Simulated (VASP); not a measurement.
These are PBEsol GGA, VASP's PBE PAW potentials (set 64) (plane waves; VASP 6.6.1) values and carry that method's errors.

VASP ran on this input.

### INCAR
```
SYSTEM = Mg2Si
PREC = Accurate; ENCUT = 520; LREAL = .FALSE.
LASPH = .TRUE.
EDIFF = 1E-6; NELM = 100; ALGO = Normal
ISMEAR = 0; SIGMA = 0.05
GGA = PS
IBRION = 2; NSW = 60; ISIF = 3
EDIFFG = -0.01
LWAVE = .FALSE.; LCHARG = .FALSE.
```

### POSCAR
```
Mg2Si
1.0
  0.0000000000   3.1750000000   3.1750000000
  3.1750000000   0.0000000000   3.1750000000
  3.1750000000   3.1750000000   0.0000000000
Mg Si
2 1
Cart
  1.5875000000   1.5875000000   1.5875000000
  4.7625000000   4.7625000000   4.7625000000
  0.0000000000   0.0000000000   0.0000000000
```

**KPOINTS**
```
Automatic mesh
0
Gamma
7 7 7
0 0 0
```

POTCAR, in this order: Mg Si (PBE.64 set). Program: vasp_std.

Output

File OSZICAR:
```
       N       E                     dE             d eps       ncg     rms          rms(c)
DAV:   1     0.341630915357E+01    0.34163E+01   -0.26477E+03   320   0.704E+02
DAV:   2    -0.991444610886E+01   -0.13331E+02   -0.13045E+02   456   0.649E+01
DAV:   3    -0.102105367650E+02   -0.29609E+00   -0.29609E+00   432   0.106E+01
DAV:   4    -0.102121528158E+02   -0.16161E-02   -0.16161E-02   496   0.818E-01
DAV:   5    -0.102121547805E+02   -0.19647E-05   -0.19647E-05   448   0.248E-02    0.349E+00
DAV:   6    -0.973861138550E+01    0.47354E+00   -0.11566E+00   360   0.442E+00    0.194E+00
DAV:   7    -0.966518230183E+01    0.73429E-01   -0.37238E-01   408   0.267E+00    0.874E-01
DAV:   8    -0.966199392166E+01    0.31884E-02   -0.92745E-03   352   0.704E-01    0.202E-01
DAV:   9    -0.966197394588E+01    0.19976E-04   -0.17583E-04   440   0.890E-02    0.132E-01
DAV:  10    -0.966199485050E+01   -0.20905E-04   -0.63449E-05   416   0.451E-02    0.576E-02
DAV:  11    -0.966199264166E+01    0.22088E-05   -0.42792E-06   448   0.112E-02    0.177E-02
DAV:  12    -0.966199221508E+01    0.42658E-06   -0.13353E-06   264   0.580E-03
   1 F= -.96619922E+01 E0= -.96619916E+01  d E =-.966199E+01
       N       E                     dE             d eps       ncg     rms          rms(c)
DAV:   1    -0.966474821735E+01   -0.27556E-02   -0.30067E-02   408   0.972E-01    0.145E-01
DAV:   2    -0.966380267886E+01    0.94554E-03   -0.26308E-03   344   0.247E-01    0.731E-02
DAV:   3    -0.966364310386E+01    0.15958E-03   -0.78966E-04   392   0.127E-01    0.164E-02
DAV:   4    -0.966363718270E+01    0.59212E-05   -0.17338E-05   336   0.313E-02    0.114E-02
DAV:   5    -0.966363623285E+01    0.94985E-06   -0.12829E-06   288   0.872E-03
   2 F= -.96636362E+01 E0= -.96636351E+01  d E =-.164402E-02
```

### OUTCAR
```
------------------------ aborting loop because EDIFF is reached ----------------------------------------
  FORCE on cell =-STRESS in cart. coord.  units (eV):
  Direction    XX          YY          ZZ          XY          YZ          ZX
  --------------------------------------------------------------------------------------
  Total        0.0189653      0.0189653      0.0189653      0.0000000      0.0000000     -0.0000000
  in kB        0.4808856      0.4808856      0.4808856      0.0000000      0.0000000     -0.0000000
  external PRESSURE =       0.4808856 kB  Pullay stress =       0.0000000 kB
  volume of cell :       63.19
      direct lattice vectors                 reciprocal lattice vectors
    -0.000000000  3.161301505  3.161301505    -0.158162706  0.158162706  0.158162706
     3.161301505 -0.000000000  3.161301505     0.158162706 -0.158162706  0.158162706
     3.161301505  3.161301505 -0.000000000     0.158162706  0.158162706 -0.158162706
  FREE ENERGIE OF THE ION-ELECTRON SYSTEM (eV)
  ---------------------------------------------------
  free  energy   TOTEN  =        -9.6636362328 eV

  energy  without entropy=       -9.6636339201  energy(sigma->0) =       -9.66363508

 reached required accuracy - stopping structural energy minimisation
```
(Selected blocks of OUTCAR.)

File CONTCAR:
```
Mg2Si
   1.00000000000000
    -0.0000000000000000    3.1613015047942365    3.1613015047942365
     3.1613015047942365   -0.0000000000000000    3.1613015047942365
     3.1613015047942365    3.1613015047942365   -0.0000000000000000
  Mg              Si
     2     1
Direct
     0.2500000000000000    0.2500000000000000    0.2500000000000000
     0.7500000000000000    0.7500000000000000    0.7500000000000000
     0.0000000000000000    1.0000000000000000    0.0000000000000000
```

**OUTCAR**
```
 val. band max:        3.6377332228   @ k =   0.0000   0.0000   0.0000

 cond. band min:       3.8765918622   @ k =   0.4286   0.4286   0.0000


 Fermi energy:         3.7537930709

 k-point     1 :       0.0000    0.0000    0.0000
  band No.  band energies     occupation
      1      -5.5409      2.00000
      2       3.6377      1.99897
      3       3.6377      1.99897
      4       3.6377      1.99897
      5       5.5301      0.00000
      6       6.1959      0.00000
      7       6.1959      0.00000
      8       6.1959      0.00000

 k-point     2 :       0.1429    0.0000    0.0000
  band No.  band energies     occupation
      1      -5.3554      2.00000
      2       2.2344      2.00000
      3       3.4415      2.00000
      4       3.4415      2.00000
      5       5.6454      0.00000
      6       6.5334      0.00000
      7       6.5334      0.00000
      8       7.1744      0.00000

 k-point     3 :       0.2857    0.0000    0.0000
  band No.  band energies     occupation
      1      -4.8376      2.00000
      2       0.3758      2.00000
      3       3.1320      2.00000
      4       3.1320      2.00000
      5       5.2167      0.00000
      6       6.5624      0.00000
      7       6.5624      0.00000
      8       8.7287      0.00000

 k-point     4 :       0.4286    0.0000    0.0000
  band No.  band energies     occupation
      1      -4.2102      2.00000
      2      -0.9697      2.00000
      3       2.9531      2.00000
      4       2.9531      2.00000
      5       4.9591      0.00000
      6       6.2123      0.00000
      7       6.2123      0.00000
      8       8.6305      0.00000

 k-point     5 :       0.1429    0.1429    0.0000
  band No.  band energies     occupation
      1      -5.2932      2.00000
      2       2.4398      2.00000
      3       3.0109      2.00000
      4       3.0109      2.00000
      5       5.5719      0.00000
      6       6.4841      0.00000
      7       7.1613      0.00000
...
```

The compound is Mg2Si in the antifluorite structure. This run relaxes it. Symmetry was kept, so distortions that lower it aren't found.
